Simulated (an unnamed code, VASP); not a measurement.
# ReF2 (2H ReF2 monolayer): VASP beside the unnamed code, part 2 of 2

Aim: how closely do two programs agree when they are given the same cell, functional and k mesh? Of the first pair: The structure shown is the end of the unnamed-code relaxation below.

VASP 6.6.1 and the unnamed code.

So far: The starting structure; the unnamed code: relaxation, PBE; VASP: single point, PBE, cell relaxed in part, pair 1.

## Step 3: VASP: single point, PBE, cell relaxed in part, pair 1 (continued)

Level of this step: VASP Kohn-Sham DFT of a periodic cell, PBE, VASP PAW PBE potentials, recommended, spin-polarised from a ferromagnetic start (one magnetic atom a cell); plane waves and PAW (Re, F) (VASP).

Numbers of over 12 decimals in the logs are rounded to 6 here.

OUTCAR, selected parts (step 3):

```text
 ion  position               nearest neighbor table
   1  0.000  0.000  0.500-   2 2.30   3 2.30   2 2.30   3 2.30   2 2.30   3 2.30
   2  0.333  0.667  0.609-   1 2.30   1 2.30   1 2.30
   3  0.333  0.667  0.391-   1 2.30   1 2.30   1 2.30

The overall configuration has the point symmetry D_3h.

----------------------------------------------------------------------------------------

  volume of cell :      96.5232

  direct lattice vectors                    reciprocal lattice vectors
     2.665257217  0.000000000  0.000000000     0.375198309  0.216620845  0.000000000
    -1.332628608  2.308180457  0.000000000     0.000000000  0.433241689  0.000000000
     0.000000000  0.000000000 15.690000000     0.000000000  0.000000000  0.063734863

 Following reciprocal coordinates:
            Coordinates               Weight
  0.000000  0.000000  0.000000      1.000000
  0.100000  0.000000  0.000000      6.000000
  0.200000  0.000000  0.000000      6.000000
  0.300000  0.000000  0.000000      6.000000
  0.400000  0.000000  0.000000      6.000000
  0.500000  0.000000  0.000000      3.000000
  0.100000  0.100000  0.000000      6.000000
  0.200000  0.100000  0.000000     12.000000
  0.300000  0.100000  0.000000     12.000000
  0.400000  0.100000  0.000000     12.000000
  0.200000  0.200000  0.000000      6.000000
  0.300000  0.200000  0.000000     12.000000
  0.400000  0.200000  0.000000      6.000000
  0.300000  0.300000  0.000000      6.000000
[...]
8      -7.3705      1.00000
      9      -7.1210      1.00000
     10      -3.4573      0.99888
     11      -1.8514      0.00000
     12      -1.5250      0.00000
     13       0.8906      0.00000
     14       2.1830      0.00000
     15       7.5556      0.00000
     16      10.0323      0.00000
     17      10.0453      0.00000
     18      10.0874      0.00000
     19      10.4925      0.00000
     20      10.9743      0.00000
     21      11.6875      0.00000
     22      11.9670      0.00000

 k-point     7 :       0.1000    0.1000    0.0000
  band No.  band energies     occupation
      1     -27.2377      1.00000
      2     -27.0605      1.00000
      3     -11.0699      1.00000
      4      -8.9693      1.00000
      5      -8.4734      1.00000
      6      -7.8236      1.00000
      7      -7.3444      1.00000
      8      -7.3045      1.00000
      9      -7.1661      1.00000
     10      -5.0660      1.00000
     11      -3.4771      0.99924
     12      -2.4533      0.00000
     13      -1.7174      0.00000
     14      -0.9985      0.00000
     15       4.3360      0.00000
     16       4.4269      0.00000
     17       5.9661      0.00000
     18       6.1980      0.00000
     19       8.1773      0.00000
     20       9.6274      0.00000
     21      12.4276      0.00000
     22      12.9703      0.00000

 k-point     8 :       0.2000    0.1000    0.0000
  band No.  band energies     occupation
      1     -27.0212      1.00000
      2     -26.9334      1.00000
      3     -10.3450      1.00000
      4      -9.2901      1.00000
      5      -9.2334      1.00000
      6      -8.5308      1.00000
      7      -7.6297      1.00000
      8      -7.4111      1.00000
      9      -6.9287      1.00000
     10      -4.9493      1.00000
     11      -2.8797      0.00848
     12      -2.0150      0.00000
     13      -1.8498      0.00000
     14      -0.2541      0.00000
     15       5.4809      0.00000
     16       5.5403      0.00000
     17       7.0069      0.00000
     18       7.6734      0.00000
     19       9.1924      0.00000
     20      10.5558      0.00000
     21      13.2702      0.00000
     22      13.4276      0.00000

 k-point     9 :       0.3000    0.1000    0.0000
  band No.  band energies     occupation
      1     -26.8013      1.00000
      2     -26.7996      1.00000
      3     -10.3843      1.00000
      4      -9.8543      1.00000
      5      -9.4847      1.00000
      6      -8.9018      1.00000
      7      -7.9434      1.00000
      8      -7.5902      1.00000
      9      -6.9026      1.00000
     10      -3.5750      0.99989
     11      -3.2004      0.83941
     12      -1.9344      0.00000
     13      -0.8751      0.00000
     14       1.2366      0.00000
     15       7.0571      0.00000
     16       7.1622      0.00000
     17       8.5729      0.00000
     18       9.3155      0.00000
     19      10.5784      0.00000
     20      11.0801      0.00000
     21      12.0930      0.00000
     22      13.3889      0.00000

------------------------ aborting loop because EDIFF is reached ----------------------------------------

  FORCE on cell =-STRESS in cart. coord.  units (eV):
  Direction    XX          YY          ZZ          XY          YZ          ZX
  --------------------------------------------------------------------------------------
  augment    44.70139    44.70149    43.76809     0.00009    -0.00000     0.00000
  -------------------------------------------------------------------------------------
  Total       -0.0122560     -0.0122560      0.0333627     -0.0000000      0.0000000      0.0000000
  in kB       -0.2034360     -0.2034360      0.5537832     -0.0000000      0.0000000      0.0000000
  external PRESSURE =       0.0489704 kB  Pullay stress =       0.0000000 kB

 VOLUME and BASIS-vectors are now :
 -----------------------------------------------------------------------------
  energy-cutoff  :      520.00
  volume of cell :       96.52
      direct lattice vectors                 reciprocal lattice vectors
     2.665257217  0.000000000  0.000000000     0.375198309  0.216620845  0.000000000
    -1.332628608  2.308180457  0.000000000     0.000000000  0.433241689  0.000000000
     0.000000000  0.000000000 15.690000000     0.000000000  0.000000000  0.063734863

 POSITION                                       TOTAL-FORCE (eV/Angst)
 -----------------------------------------------------------------------------------
      0.00000      0.00000      7.84500         0.000000      0.000000      0.000000
     -0.00000      1.53879      9.55582        -0.000000     -0.000000      0.041806
     -0.00000      1.53879      6.13418        -0.000000     -0.000000     -0.041806
 -----------------------------------------------------------------------------------
    total drift:                               -0.000003      0.000001     -0.000000

  FREE ENERGIE OF THE ION-ELECTRON SYSTEM (eV)
  ---------------------------------------------------
  free  energy   TOTEN  =       -17.8918287682 eV

  energy  without entropy=      -17.8740144549  energy(sigma->0) =      -17.88292161

 total charge
# of ion       s       p       d       tot
------------------------------------------
    1        0.473   0.499   4.728   5.699
    2        1.754   4.254   0.000   6.008
    3        1.754   4.254   0.000   6.008
--------------------------------------------------
tot          3.981   9.007   4.728  17.715

 magnetization (x)
# of ion       s       p       d       tot
------------------------------------------
    1       -0.000  -0.000   0.000   0.000
    2        0.000   0.000   0.000   0.000
    3        0.000   0.000   0.000   0.000
--------------------------------------------------
tot          0.000   0.000   0.000   0.000

[... 5 further parts left out ...]
```

## Step 4: Differences

Known differences besides the potentials themselves: the data sets hold 29 valence electrons in the unnamed code (on its default PAW (the set named soft_2) files) and 21 in VASP; the cutoff is 420 eV in the unnamed code and 520 eV in VASP; the unnamed code's pressure holds a Pulay correction, VASP's none. Total energies have different zeros and are not compared.

The two programs side by side:

```csv
quantity,unnamed code,VASP,difference
pressure (GPa),0.00,0.00,0.00
```

The largest component of a force difference here is 43 meV/Å. Where the cell holds vacuum, a pressure given here is an average over it and none of the material.

## Step 5: unnamed code: relaxation, PBE

The two programs are compared at the cell with which this relaxation starts, whose forces are those of its first step.

The structure compared here is the start of the unnamed-code relaxation; VASP solves that cell, so the two are compared at the walk's first step.

This is the run of step 2 again, met here at its other cell.

## Step 6: VASP: single point, PBE, start cell, pair 2

The same cell, functional, mesh and smearing now go to VASP, with its own data sets.

The input, INCAR:

```
PREC = Accurate
ENCUT = 520
EDIFF = 1E-6
ISMEAR = -1
SIGMA = 0.05
LREAL = False
LASPH = True
NELM = 150
ALGO = Normal
ISIF = 2
LWAVE = False
LCHARG = True
ISPIN = 2
MAGMOM = 2 0 0
LORBIT = 11
LMAXMIX = 4
GGA = PE
LELF = True
LVHAR = True
NBANDS = 22
```

The input, POSCAR:

```
ReF2
1.0
    2.6595191214      0.0000000000      0.0000000000
   -1.3297595607      2.3032111210      0.0000000000
    0.0000000000      0.0000000000     15.6900000000
Re F
1 2
Direct
    0.0000000000      0.0000000000      0.5000000000
    0.3333333333      0.6666666667      0.6094334491
    0.3333333333      0.6666666667      0.3905665509
```

The input, KPOINTS:

```
regular mesh
0
Gamma
  10 10 1
```

Potentials, in the order of the species: Re and F (PBE family, release 64).

Command:

```
mpirun -np 1 vasp_std > vasp.out
```

The log of the run:

```text
[... set-up lines as in an earlier step ...]
 entering main loop
N       E                     dE             d eps       ncg     rms          rms(c)
DAV:   1     0.120170296343E+03    0.12017E+03   -0.96693E+03  1928   0.841E+02
DAV:   2    -0.133730353008E+02   -0.13354E+03   -0.12630E+03  2006   0.258E+02
DAV:   3    -0.202389101946E+02   -0.68659E+01   -0.68308E+01  1962   0.652E+01
DAV:   4    -0.202847889675E+02   -0.45879E-01   -0.45866E-01  1500   0.436E+00
[...]
DAV:  24    -0.178911062384E+02   -0.12114E-04   -0.82689E-08  1362   0.336E-03    0.763E-04
DAV:  25    -0.178911113717E+02   -0.51333E-05   -0.85543E-08  1296   0.364E-03    0.920E-04
DAV:  26    -0.178911114465E+02   -0.74783E-07   -0.27394E-08  1164   0.228E-03
   1 F= -.17891111E+02 E0= -.17882306E+02  d E =-.176103E-01  mag=     0.0000
```

OUTCAR, selected parts (step 6):

```text
 POSITION                                       TOTAL-FORCE (eV/Angst)
 -----------------------------------------------------------------------------------
      0.00000      0.00000      7.84500         0.000000      0.000000      0.000000
     -0.00000      1.53547      9.56201        -0.000000      0.000000     -0.028686
     -0.00000      1.53547      6.12799        -0.000000      0.000000      0.028686
 -----------------------------------------------------------------------------------
    total drift:                               -0.000003      0.000002     -0.000000

  FREE ENERGIE OF THE ION-ELECTRON SYSTEM (eV)
  ---------------------------------------------------
  free  energy   TOTEN  =       -17.8911114465 eV

  energy  without entropy=      -17.8735011378  energy(sigma->0) =      -17.88230629

 magnetization (x)
# of ion       s       p       d       tot
------------------------------------------
    1        0.000   0.000   0.000   0.000
    2       -0.000   0.000   0.000   0.000
    3       -0.000   0.000   0.000   0.000
--------------------------------------------------
tot          0.000   0.000   0.000   0.000
```

## Step 7: Differences

What differs besides the data sets and the points named for the pairs above, as far as they apply: the data sets hold 29 valence electrons in the unnamed code (on its default PAW (the set named soft_2) files) and 21 in VASP. Total energies have different zeros and are not compared.

The largest component of a force difference here is 45 meV/Å. Moments aren't recorded for both runs of this pair, so they may hold unlike magnetic states. Where the cell holds vacuum, a pressure given here is an average over it and none of the material.

## Step 8: Outcome

| Item | Value |
| --- | --- |
| r.m.s. force difference (single point, PBE, cell relaxed in part, pair 1) | 20 meV/Å |
| r.m.s. force difference (single point, PBE, start cell, pair 2) | 21 meV/Å |

The r.m.s. force difference is 21 meV/Å (single point, PBE, start cell, pair 2), beyond the 12 meV/Å picked in this series as the mark of a large difference. The data sets hold unlike numbers of valence electrons (29 in the unnamed code and 21 in VASP), so part of the differences may come from the potentials. What causes the difference of the single point, PBE, cell relaxed in part, pair 1 pair stays open here. What causes the difference of the single point, PBE, start cell, pair 2 pair stays open here. How closely two codes agree says nothing of how well the functional describes the real material.

[Lines on the potential files, build, host, timing and source positions are cut from VASP's logs without a mark.]

[Logs are printed without paths, hosts, clocks, repeated set-up lines and the standing remarks that a program may print on its own settings, such as how far it seeks lower states.]

[Hosts, paths, dates, database ids (printed as entryN), source tags and the programs' standing remarks are cut or masked in the printed files.]

[VASP runs that did not converge can be left out without a line of their own.]
